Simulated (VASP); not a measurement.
Here is the system:

```
Gd
1.0
    3.56415     0.00000     0.00000
   -1.78207     3.08664     0.00000
    0.00000     0.00000     5.62563
Gd
2
Direct
  0.33333   0.66667   0.25000
  0.66667   0.33333   0.75000
```

Computed with PBEsol GGA, VASP's PBE PAW potentials (set 64) (plane waves; VASP 6.6.1). Run with 400 eV cut-off, 13×13×7 Γ-centred mesh, tetrahedra with Blöchl corrections, potentials Gd_3.

The 4f electrons are frozen in the core of the lanthanide potential, so the 4f levels and their magnetism are missing. The run isn't spin-polarized, so the exchange splitting of the 5d bands in ferromagnetic Gd is missing too. Only 13 bands were computed, so the higher empty states are incomplete.

Tabulate the total density of states (states/eV per cell) against energy (eV; zero at the valence-band maximum or, without a gap, the Fermi level).

```
E (eV)  DOS (states/eV)
------  ---------------
-9.91              0.00
-9.72              0.00
-9.44              0.00
-9.25              0.00
-8.97              0.00
-8.78              0.00
-8.59              0.00
-8.31              0.00
-8.12              0.00
-7.84              0.00
-7.65              0.00
-7.46              0.00
-7.18              0.00
-6.99              0.00
-6.71              0.00
-6.52              0.00
-6.24              0.00
-6.05              0.00
-5.86              0.00
-5.58              0.00
-5.39              0.00
-5.11              0.00
-4.92              0.00
-4.73              0.03
-4.45              0.12
-4.26              0.16
-3.98              0.21
-3.79              0.25
-3.60              0.29
-3.32              0.37
-3.13              0.41
-2.85              0.49
-2.66              0.61
-2.47              0.75
-2.19              1.41
-2.00              1.92
-1.72              2.11
-1.53              2.19
-1.34              2.44
-1.06              2.47
-0.88              2.15
-0.59              1.85
-0.40              2.13
-0.22              3.38
0.07               3.52
0.26               4.74
0.54               0.93
0.72               1.29
1.01               3.08
1.20               4.01
1.38               3.94
1.67               3.94
1.85               3.08
2.14               4.10
2.32               2.78
2.51               1.74
2.79               0.34
2.98               0.00
3.27               0.00
3.45               0.00
```
The fall to zero near 3 eV only marks the end of the computed bands. It isn't a gap in the states of Gd, and the density is already too low wherever the left-out bands overlap the computed ones.

Within 2 eV below the Fermi level the largest weight inside VASP's projection spheres is Gd d, then Gd p.

The structure comes from a measured Gd entry (P6_3/mmc) of the Crystallography Open Database, whose conditions weren't checked. It was relaxed first, which changed the volume by -7 %.
